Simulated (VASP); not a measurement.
# ZrB2 with r2SCAN: from relaxation to properties, part 3 of 5

Wanted: the relaxed cell of ZrB2 and its properties. The start is a cell from a database of measured crystal structures.

VASP 6.6.1, plane waves and PAW; the level of theory is named at each step.

So far. Step 4 (Band structure (r2SCAN)): There is no gap at this level. Step 4 (Band structure (r2SCAN)): Of the bands kept, 2 cross the Fermi level on this path.

## (5) Total and projected DOS (r2SCAN)

Level of this step: r2SCAN; plane waves and PAW (Zr_sv, B) (VASP).

A density of states needs more k-points than a total energy; ISMEAR = -5 takes tetrahedra, and LORBIT projects the states on the PAW spheres. The mesh is finer than in the run before.

File INCAR:

```
SYSTEM = ZrB2
PREC = Accurate
ENCUT = 420
EDIFF = 1E-06
NELM = 100
ISMEAR = -5
SIGMA = 0.05
LREAL = .FALSE.
ALGO = Normal
METAGGA = R2SCAN
LASPH = .TRUE.
NBANDS = 22
LORBIT = 11
LWAVE = .FALSE.
LCHARG = .FALSE.
KPAR = 2
NEDOS = 2001
```

File POSCAR:

```
ZrB2
1.0
    3.1690453248      0.0000000000      0.0000000000
   -1.5845226624      2.7444737571      0.0000000000
    0.0000000000      0.0000000000      3.5490419465
Zr B
1 2
Direct
    0.0000000000      0.0000000000      0.0000000000
    0.3333333333      0.6666666667      0.5000000000
    0.6666666667      0.3333333333      0.5000000000
```

File KPOINTS:

```
Automatic mesh
0
Gamma
10 10 8
0 0 0
```

Potentials, in the order of the species: Zr_sv and B (PBE family, release 64).

Launch:

```console
$ mpirun -np 2 vasp_std
```

The program printed:

```text
[... set-up lines as in an earlier step ...]
 entering main loop
       N       E                     dE             d eps       ncg     rms          rms(c)
DAV:   1     0.709098199830E+02    0.70910E+02   -0.82157E+03  3096   0.715E+02
DAV:   2    -0.454773830958E+02   -0.11639E+03   -0.11189E+03  3722   0.224E+02
DAV:   3    -0.494006473338E+02   -0.39233E+01   -0.38534E+01  4264   0.338E+01
DAV:   4    -0.494520977895E+02   -0.51450E-01   -0.51419E-01  3510   0.351E+00
DAV:   5    -0.494529022476E+02   -0.80446E-03   -0.80439E-03  3804   0.333E-01    0.232E+01
DAV:   6    -0.406854464906E+02    0.87675E+01   -0.45369E+00  4088   0.143E+01    0.711E+00
DAV:   7    -0.406144706503E+02    0.70976E-01   -0.49345E-01  3584   0.452E+00    0.192E+00
DAV:   8    -0.406246425275E+02   -0.10172E-01   -0.25745E-02  3472   0.113E+00    0.135E+00
DAV:   9    -0.406317467219E+02   -0.71042E-02   -0.95921E-03  3670   0.727E-01    0.142E-01
DAV:  10    -0.406318777719E+02   -0.13105E-03   -0.29024E-04  3530   0.106E-01    0.401E-02
DAV:  11    -0.406319434075E+02   -0.65636E-04   -0.96099E-05  3388   0.724E-02    0.254E-02
DAV:  12    -0.406319453157E+02   -0.19082E-05   -0.14861E-06  3550   0.876E-03    0.298E-03
DAV:  13    -0.406319444744E+02    0.84133E-06   -0.53113E-07  2176   0.506E-03
   1 F= -.40631944E+02 E0= -.40631944E+02  d E =0.000000E+00
 -----------------------------------------------------------------------------
|                                                                             |
|           W    W    AA    RRRRR   N    N  II  N    N   GGGG   !!!           |
|           W    W   A  A   R    R  NN   N  II  NN   N  G    G  !!!           |
|           W    W  A    A  R    R  N N  N  II  N N  N  G       !!!           |
|           W WW W  AAAAAA  RRRRR   N  N N  II  N  N N  G  GGG   !            |
|           WW  WW  A    A  R   R   N   NN  II  N   NN  G    G                |
|           W    W  A    A  R    R  N    N  II  N    N   GGGG   !!!           |
|                                                                             |
|     Tetrahedron method does not include variations of the Fermi             |
|     occupations, so forces and stress will be inaccurate. We suggest        |
|     using a different smearing scheme ISMEAR = 1 or 2 for metals in         |
|     relaxations.                                                            |
|                                                                             |
 -----------------------------------------------------------------------------
```

It took 42 s on 2 MPI ranks of Intel Xeon Platinum 8259CL at 2.50GHz (Skylake/Cascade Lake), shared host; peak memory 0.29 GiB; 80 s of CPU time.

Parts of OUTCAR (step 5):

```text
   k-points           NKPTS =     70   k-points in BZ     NKDIM =     70   number of bands    NBANDS=     22

   NELECT =      18.0000    total number of electrons

 E-fermi :  10.7566

 k-point     1 :       0.0000    0.0000    0.0000
  band No.  band energies     occupation
    ...
      5      -3.0268      2.00000
      6       7.8563      2.00000
      7       7.8563      2.00000
      8       7.9235      2.00000
      9       7.9488      2.00000
     10      14.2023      0.00000
     11      14.2023      0.00000
     12      14.9774      0.00000
     13      14.9774      0.00000
     14      15.5744      0.00000
    ...

  Total       -0.0663952     -0.0663952      0.1216070      0.0000000      0.0000000      0.0000000
  in kB       -3.4462655     -3.4462655      6.3120505      0.0000000      0.0000000      0.0000000
  external PRESSURE =      -0.1934935 kB  Pullay stress =       0.0000000 kB

 POSITION                                       TOTAL-FORCE (eV/Angst)
 -----------------------------------------------------------------------------------
      0.00000      0.00000      0.00000         0.000000      0.000000      0.000000
     -0.00000      1.82965      1.77452        -0.000000      0.000000      0.000000
      1.58452      0.91482      1.77452         0.000000     -0.000000      0.000000
 -----------------------------------------------------------------------------------
    total drift:                               -0.000000      0.000000      0.000000

  FREE ENERGIE OF THE ION-ELECTRON SYSTEM (eV)
  ---------------------------------------------------
  free  energy   TOTEN  =       -40.6319444744 eV

  energy  without entropy=      -40.6319444744  energy(sigma->0) =      -40.63194447

[... 6 parts as in an earlier step ...]

[... 10 further parts left out ...]
```

With tetrahedra the forces and stress of a metal are not exact derivatives of the energy.

Numbers from this step:

| Quantity | Value |
| --- | --- |
| SCF cycles | 13 |
| irreducible k-points | 70 |
| Fermi energy | 10.76 eV |
| pressure | -0.01935 GPa |
| DOS at the Fermi level | 0.2015 states/eV/cell |

The density of states has structure finer than the step of the table below, so its rows give means over 1 eV, whole bins alone (the curve runs from -12.0 to 7.54 eV). Peaks (eV: height): total -3.7: 3.39, -2.8: 1.78, 4.6: 2.19, 6.3: 2.01; Zr d -3.7: 0.618, -2.6: 0.488, 4.6: 1.40, 6.2: 0.823; B p -4.9: 0.572, -3.7: 1.18, 6.3: 0.407; Zr p -11.8: 0.033, -3.7: 0.127, -2.7: 0.0819, 7.1: 0.03; B s -10.7: 0.399, -8.3: 0.205, 6.6: 0.172.

States under -12.0 eV and over 7.5 eV are left out. Table of density of states by energy, zero at the Fermi level; means over each step; values in states/eV/cell:

| energy (eV) | total | Zr d | B p | Zr p | B s | Zr s |
| --- | --- | --- | --- | --- | --- | --- |
| -11 | 0.782 | 0.0507 | 0.0564 | 0.0234 | 0.338 | 0.0126 |
| -10 | 0.492 | 0.0343 | 0.0517 | 0.0132 | 0.198 | 0.00648 |
| -9 | 0.314 | 0.0224 | 0.0584 | 0.00787 | 0.0980 | 0.00536 |
| -8 | 0.627 | 0.0501 | 0.141 | 0.0148 | 0.171 | 0.00753 |
| -7 | 0.495 | 0.0468 | 0.132 | 0.00867 | 0.0906 | 0.0162 |
| -6 | 0.735 | 0.0723 | 0.245 | 0.0154 | 0.0571 | 0.0343 |
| -5 | 1.16 | 0.148 | 0.458 | 0.0244 | 0.0439 | 0.0267 |
| -4 | 1.90 | 0.351 | 0.647 | 0.0610 | 0.0258 | 0.0279 |
| -3 | 1.45 | 0.345 | 0.437 | 0.0535 | 0.00818 | 0.00353 |
| -2 | 0.934 | 0.392 | 0.159 | 0.0102 | 0.00229 | 0.00358 |
| -1 | 0.361 | 0.175 | 0.0486 | 0.00191 | 4.1e-4 | 0.00111 |
| 0 | 0.222 | 0.112 | 0.0319 | 8.4e-4 | 5.4e-4 | 5.4e-4 |
| 1 | 0.855 | 0.418 | 0.134 | 0.00481 | 0.0100 | 0.00260 |
| 2 | 1.19 | 0.627 | 0.161 | 0.00685 | 0.0267 | 0.00606 |
| 3 | 1.32 | 0.805 | 0.137 | 0.00759 | 0.0305 | 0.00606 |
| 4 | 1.77 | 1.08 | 0.194 | 0.0131 | 0.0625 | 0.0120 |
| 5 | 1.63 | 1.03 | 0.154 | 0.0114 | 0.0852 | 0.0170 |
| 6 | 1.41 | 0.619 | 0.267 | 0.0121 | 0.105 | 0.0264 |
| 7 | 1.56 | 0.570 | 0.299 | 0.0271 | 0.153 | 0.0463 |

The finer mesh and the other smearing move the Fermi level by +0.39 eV from the 7×7×6 run, one measure of the sampling error in the zero of the bands above. Of the states within 0.3 eV of the Fermi level, the largest shares in the PAW spheres are Zr d 51 % and B p 14 %. The rest lies in smaller channels or between the spheres.

## (6) Zone-centre phonons (r2SCAN)

Zone-centre modes test whether the atoms sit at a minimum within this cell. IBRION = 6 takes the force constants from differences of forces between displaced cells, so the forces must be tight.

File INCAR:

```
SYSTEM = ZrB2
PREC = Accurate
ENCUT = 420
EDIFF = 1E-08
NELM = 100
ISMEAR = 1
SIGMA = 0.2
LREAL = .FALSE.
ALGO = Normal
METAGGA = R2SCAN
LASPH = .TRUE.
NBANDS = 15
LORBIT = 11
LWAVE = .FALSE.
LCHARG = .FALSE.
KPAR = 2
IBRION = 6
NFREE = 2
POTIM = 0.015
ISIF = 2
NSW = 1
```

POSCAR is that of step 5.

File KPOINTS:

```
Automatic mesh
0
Gamma
14 14 11
0 0 0
```

Launch:

```console
$ mpirun -np 2 vasp_std
```

The program printed:

```text
[... set-up lines as in an earlier step ...]
 entering main loop
       N       E                     dE             d eps       ncg     rms          rms(c)
DAV:   1     0.686689119932E+02    0.68669E+02   -0.88915E+03  4336   0.105E+03
DAV:   2    -0.454346953403E+02   -0.11410E+03   -0.10986E+03  5461   0.285E+02
DAV:   3    -0.493977691861E+02   -0.39631E+01   -0.39390E+01  6976   0.449E+01
DAV:   4    -0.494571836708E+02   -0.59414E-01   -0.59403E-01  4920   0.545E+00
DAV:   5    -0.494582383175E+02   -0.10546E-02   -0.10546E-02  6759   0.546E-01    0.232E+01
DAV:   6    -0.406827966626E+02    0.87754E+01   -0.67338E+00  5949   0.210E+01    0.730E+00
DAV:   7    -0.406158853209E+02    0.66911E-01   -0.73237E-01  5464   0.658E+00    0.185E+00
DAV:   8    -0.406299636604E+02   -0.14078E-01   -0.47680E-02  5282   0.180E+00    0.108E+00
DAV:   9    -0.406356476206E+02   -0.56840E-02   -0.75837E-03  6121   0.865E-01    0.997E-02
DAV:  10    -0.406360047895E+02   -0.35717E-03   -0.45041E-04  5448   0.182E-01    0.522E-02
DAV:  11    -0.406360515916E+02   -0.46802E-04   -0.63375E-05  5440   0.776E-02    0.123E-02
DAV:  12    -0.406360516869E+02   -0.95331E-07   -0.15461E-06  5279   0.114E-02    0.242E-03
DAV:  13    -0.406360515225E+02    0.16438E-06   -0.52588E-07  5210   0.637E-03    0.722E-04
DAV:  14    -0.406360517012E+02   -0.17867E-06   -0.55225E-08  5392   0.180E-03    0.439E-04
DAV:  15    -0.406360517148E+02   -0.13550E-07   -0.32708E-09  2720   0.498E-04    0.149E-04
DAV:  16    -0.406360517337E+02   -0.18954E-07   -0.86704E-10  2356   0.253E-04    0.185E-05
DAV:  17    -0.406360517313E+02    0.23654E-08   -0.84190E-11  2272   0.775E-05
   1 F= -.40636052E+02 E0= -.40635867E+02  d E =-.553603E-03
 Found     4 degrees of freedom:
 Finite differences POTIM= 0.01500 DOF=   4
 bond charge predicted
       N       E                     dE             d eps       ncg     rms          rms(c)
DAV:   1    -0.406255340775E+02    0.10518E-01   -0.59796E-01 10267   0.921E+00    0.738E-02
DAV:   2    -0.406343880449E+02   -0.88540E-02   -0.24407E-02 12969   0.144E+00    0.459E-02
DAV:   3    -0.406345210423E+02   -0.13300E-03   -0.22819E-04 12474   0.130E-01    0.312E-02
DAV:   4    -0.406345569987E+02   -0.35956E-04   -0.33300E-05 13298   0.558E-02    0.542E-03
DAV:   5    -0.406345586821E+02   -0.16833E-05   -0.28816E-06 13480   0.138E-02    0.133E-03
DAV:   6    -0.406345587642E+02   -0.82126E-07   -0.12338E-07 13455   0.343E-03    0.435E-04
DAV:   7    -0.406345587757E+02   -0.11438E-07   -0.12799E-08  8867   0.110E-03    0.186E-04
DAV:   8    -0.406345587785E+02   -0.28365E-08   -0.15186E-09  6299   0.434E-04
   2 F= -.40634559E+02 E0= -.40634375E+02  d E =-.551938E-03
[...]
3 F= -.40634559E+02 E0= -.40634375E+02  d E =-.551937E-03
[...]
4 F= -.40634442E+02 E0= -.40634256E+02  d E =-.557426E-03
[...]
5 F= -.40634442E+02 E0= -.40634256E+02  d E =-.557429E-03
[...]
6 F= -.40634329E+02 E0= -.40634153E+02  d E =-.529848E-03
[...]
7 F= -.40634329E+02 E0= -.40634153E+02  d E =-.529854E-03
[...]
8 F= -.40634936E+02 E0= -.40634751E+02  d E =-.554700E-03
 Finite differences progress:
  Degree of freedom:   4/  4
  Displacement:        1/  2
  Total:               7/  8
 bond charge predicted
       N       E                     dE             d eps       ncg     rms          rms(c)
DAV:   1    -0.406358200906E+02   -0.88434E-03   -0.61758E-01  6727   0.446E+00    0.160E-01
DAV:   2    -0.406351465517E+02    0.67354E-03   -0.51989E-03  8863   0.536E-01    0.807E-02
DAV:   3    -0.406349212216E+02    0.22533E-03   -0.74575E-04  8533   0.184E-01    0.190E-02
DAV:   4    -0.406349324812E+02   -0.11260E-04   -0.78620E-05  8358   0.704E-02    0.825E-03
DAV:   5    -0.406349352173E+02   -0.27362E-05   -0.30083E-06  8841   0.156E-02    0.372E-03
DAV:   6    -0.406349357444E+02   -0.52708E-06   -0.74656E-07  8015   0.733E-03    0.531E-04
DAV:   7    -0.406349357559E+02   -0.11482E-07   -0.21309E-08  8560   0.130E-03    0.340E-04
DAV:   8    -0.406349357562E+02   -0.28786E-09   -0.47973E-09  4347   0.700E-04
   9 F= -.40634936E+02 E0= -.40634751E+02  d E =-.554700E-03
 Finite differences progress:
  Degree of freedom:   4/  4
  Displacement:        2/  2
  Total:               8/  8
```

Run time: 12 min. Hardware: 2 MPI ranks; peak memory 0.83 GiB.

Parts of OUTCAR (step 6):

```text
   k-points           NKPTS =    144   k-points in BZ     NKDIM =    144   number of bands    NBANDS=     15

   NELECT =      18.0000    total number of electrons

 E-fermi :  10.6220

 k-point     1 :       0.0000    0.0000    0.0000
  band No.  band energies     occupation
    ...
      5      -3.0249      2.00000
      6       7.8574      2.00000
      7       7.8574      2.00000
      8       7.8907      2.00000
      9       7.9821      2.00000
     10      14.1962     -0.00000
     11      14.1962     -0.00000
     12      14.9781      0.00000
     13      14.9781      0.00000
     14      15.5756      0.00000
    ...

  Total       -0.0255796     -0.0255796      0.0353016      0.0000000      0.0000000      0.0000000
  in kB       -1.3277150     -1.3277150      1.8323399      0.0000000      0.0000000      0.0000000
  external PRESSURE =      -0.2743634 kB  Pullay stress =       0.0000000 kB

 POSITION                                       TOTAL-FORCE (eV/Angst)
 -----------------------------------------------------------------------------------
      0.00000      0.00000      0.00000         0.000000     -0.000000     -0.107326
     -0.00000      1.82965      1.75952        -0.000000      0.000000      0.148721
      1.58452      0.91482      1.77452        -0.000000     -0.000000     -0.041395
 -----------------------------------------------------------------------------------
    total drift:                                0.000000      0.000000      0.000144

  FREE ENERGIE OF THE ION-ELECTRON SYSTEM (eV)
  ---------------------------------------------------
  free  energy   TOTEN  =       -40.6349357562 eV

  energy  without entropy=      -40.6343810560  energy(sigma->0) =      -40.63475086

 Eigenvectors and eigenvalues of the dynamical matrix
 ----------------------------------------------------

   1 f  =   23.287068 THz   146.316962 2PiTHz  776.772967 cm-1    96.307530 meV
             X         Y         Z           dx          dy          dz
      0.000000  0.000000  0.000000    -0.000000    0.000000   -0.000000
     -0.000000  1.829649  1.774521    -0.000001   -0.707107   -0.000000
      1.584523  0.914825  1.774521     0.000001    0.707107   -0.000000

   2 f  =   23.287068 THz   146.316962 2PiTHz  776.772967 cm-1    96.307530 meV
             X         Y         Z           dx          dy          dz
      0.000000  0.000000  0.000000    -0.000000    0.000000    0.000000
     -0.000000  1.829649  1.774521     0.707107   -0.000001   -0.000000
      1.584523  0.914825  1.774521    -0.707107    0.000001    0.000000

   3 f  =   16.926419 THz   106.351830 2PiTHz  564.604578 cm-1    70.002014 meV
             X         Y         Z           dx          dy          dz
      0.000000  0.000000  0.000000     0.000000   -0.000000   -0.000000
     -0.000000  1.829649  1.774521    -0.000000    0.000000   -0.707107
      1.584523  0.914825  1.774521    -0.000000    0.000000    0.707107

   4 f  =   14.145541 THz    88.879056 2PiTHz  471.844461 cm-1    58.501231 meV
             X         Y         Z           dx          dy          dz
      0.000000  0.000000  0.000000     0.000000   -0.000000    0.437846
     -0.000000  1.829649  1.774521    -0.000000    0.000000   -0.635724
      1.584523  0.914825  1.774521    -0.000000    0.000000   -0.635724

   5 f  =   13.615817 THz    85.550699 2PiTHz  454.174758 cm-1    56.310468 meV
             X         Y         Z           dx          dy          dz
      0.000000  0.000000  0.000000    -0.000002   -0.437902   -0.000000
     -0.000000  1.829649  1.774521     0.000004    0.635705    0.000000
      1.584523  0.914825  1.774521     0.000004    0.635705    0.000000

   6 f  =   13.615817 THz    85.550699 2PiTHz  454.174758 cm-1    56.310468 meV
             X         Y         Z           dx          dy          dz
      0.000000  0.000000  0.000000    -0.437902    0.000002    0.000000
     -0.000000  1.829649  1.774521     0.635705   -0.000004   -0.000000
      1.584523  0.914825  1.774521     0.635705   -0.000004   -0.000000

   7 f/i=    0.001850 THz     0.011621 2PiTHz    0.061693 cm-1     0.007649 meV
             X         Y         Z           dx          dy          dz
      0.000000  0.000000  0.000000    -0.000000   -0.000000    0.899050
     -0.000000  1.829649  1.774521    -0.000000   -0.000000    0.309604
      1.584523  0.914825  1.774521    -0.000000   -0.000000    0.309604

   8 f/i=    0.002625 THz     0.016494 2PiTHz    0.087562 cm-1     0.010856 meV
             X         Y         Z           dx          dy          dz
      0.000000  0.000000  0.000000    -0.376962   -0.816175   -0.000000
     -0.000000  1.829649  1.774521    -0.129834   -0.281109   -0.000000
      1.584523  0.914825  1.774521    -0.129834   -0.281109   -0.000000

   9 f/i=    0.002625 THz     0.016494 2PiTHz    0.087562 cm-1     0.010856 meV
             X         Y         Z           dx          dy          dz
      0.000000  0.000000  0.000000    -0.816175    0.376962   -0.000000
     -0.000000  1.829649  1.774521    -0.281109    0.129834   -0.000000
      1.584523  0.914825  1.774521    -0.281109    0.129834   -0.000000

 ELASTIC MODULI CONTR FROM IONIC RELAXATION (kBar)
 Direction    XX          YY          ZZ          XY          YZ          ZX
 --------------------------------------------------------------------------------
 XX         -24.9047     24.9047      0.0000      0.0000      0.0000      0.0000
 YY          24.9047    -24.9047      0.0000     -0.0000     -0.0000      0.0000
 ZZ           0.0000      0.0000      0.0000      0.0000      0.0000      0.0000
 XY           0.0000     -0.0000      0.0000    -24.9047     -0.0000      0.0000
 YZ           0.0000     -0.0000      0.0000     -0.0000     -0.0000      0.0000
 ZX           0.0000      0.0000      0.0000      0.0000      0.0000      0.0000
 --------------------------------------------------------------------------------

[... 6 parts as in an earlier step ...]

[... 10 further parts left out ...]
```

CONTCAR:

```
ZrB2
   1.00000000000000
     3.1690453247999999    0.0000000000000000    0.0000000000000000
    -1.5845226623999999    2.7444737571000002    0.0000000000000000
     0.0000000000000000    0.0000000000000000    3.5490419465000000
  Zr              B
     1     2
Direct
     0.0000000000000000    0.0000000000000000    0.0000000000000000
     0.3333333332999971    0.6666666667000031    0.4957735072658715
     0.6666666667000030    0.3333333332999970    0.5000000000000000
```

The last energy, forces, stress and levels in OUTCAR belong to the last displaced cell, not to the cell of POSCAR.

This step gave:

```
bands                     : 15
irreducible k-points      : 144
pressure of the cell      : -0.03972 GPa
largest force of the cell : 0 eV/Å
```

The modes at Γ (shares of kinetic energy by element, %):

| mode | frequency (cm⁻¹) | symmetry | Zr % | B % |
| --- | --- | --- | --- | --- |
| 1 | -0.1 | acoustic | 81 | 19 |
| 2 | -0.1 | acoustic | 81 | 19 |
| 3 | -0.1 | acoustic | 81 | 19 |
| 4 | 454.2 | E1u | 19 | 81 |
| 5 | 454.2 | E1u | 19 | 81 |
| 6 | 471.8 | A2u | 19 | 81 |
| 7 | 564.6 | Bg | 0 | 100 |
| 8 | 776.8 | E2g | 0 | 100 |
| 9 | 776.8 | E2g | 0 | 100 |

Displacements in mode 5 (454.2 cm⁻¹), the largest set to 1:
```
Zr1  0.00 -0.24  0.00
B2   0.00  1.00  0.00
B3   0.00  1.00  0.00
```

Displacements in mode 7 (564.6 cm⁻¹), the largest set to 1:
```
Zr1  0.00  0.00  0.00
B2   0.00  0.00 -1.00
B3   0.00  0.00  1.00
```

The three acoustic modes lie within 0.1 cm⁻¹ of zero, and all others are real. By the characters of their eigenvectors the optical modes sort into (cm⁻¹) Raman active: E2g 777; infrared active: E1u 454, A2u 472; silent: Bg 565. B labels carry no number here, since it depends on the setting of the axes. With a centre of inversion no mode is active in both.

(Continued in part 4 of 5.)

[Lines on the potential files, build, host, timing and source positions are cut from VASP's logs without a mark.]

[Logs are printed without paths, hosts, clocks, repeated set-up lines and the standing remarks that a program may print on its own settings, such as how far it seeks lower states.]

[Hosts, paths, dates, database ids (printed as entryN), source tags and the programs' standing remarks are cut or masked in the printed files.]

[A measured line is paired with the nearest computed mode of its activity, which favours agreement.]

[In band tables of VASP the shares of atoms and orbitals are scaled to a sum of 1 inside the atoms' spheres.]
